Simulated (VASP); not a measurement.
**SnS (relaxed from the rock salt structure, space group Fm-3m): computed properties**

These are r2SCAN meta-GGA, VASP's PBE PAW potentials (set 64) (plane waves; VASP) values and carry that method's errors.

```json
{
  "space_group": "Fm-3m (225)",
  "cell": "a = 5.807 Å, b = 5.807 Å, c = 5.807 Å, α = 90.00°, β = 90.00°, γ = 90.00°",
  "volume_per_atom": "24.48 Å³/atom",
  "band gap (over mesh and band path)": "0.02 eV",
  "smallest direct gap (over mesh and band path)": "0.02 eV",
  "band_edge_character": "direct, L-W at 0.11 to L-W at 0.11",
  "density": "5.11 g/cm³"
}
```

```cif
data_SSn
_chemical_formula_sum 'Sn1 S1'
_space_group_name_H-M_alt 'P 1'
_space_group_IT_number 1
_cell_length_a 4.10634
_cell_length_b 4.10634
_cell_length_c 4.10634
_cell_angle_alpha 60.000
_cell_angle_beta 60.000
_cell_angle_gamma 60.000
loop_
_space_group_symop_operation_xyz
  'x, y, z'
loop_
_atom_site_label
_atom_site_type_symbol
_atom_site_fract_x
_atom_site_fract_y
_atom_site_fract_z
_atom_site_occupancy
Sn1 Sn 0.00000 0.00000 0.00000 1
S1 S 0.50000 0.50000 0.50000 1
```

Unless said otherwise, spin-orbit coupling is left out, though it shifts the bands of the heavy elements here.

The structure was generated: SnS was put into the rock salt type (Fm-3m), which need not be its known phase. It was relaxed first, which changed the volume by +34 %. Symmetry was kept, so distortions that lower it aren't found.
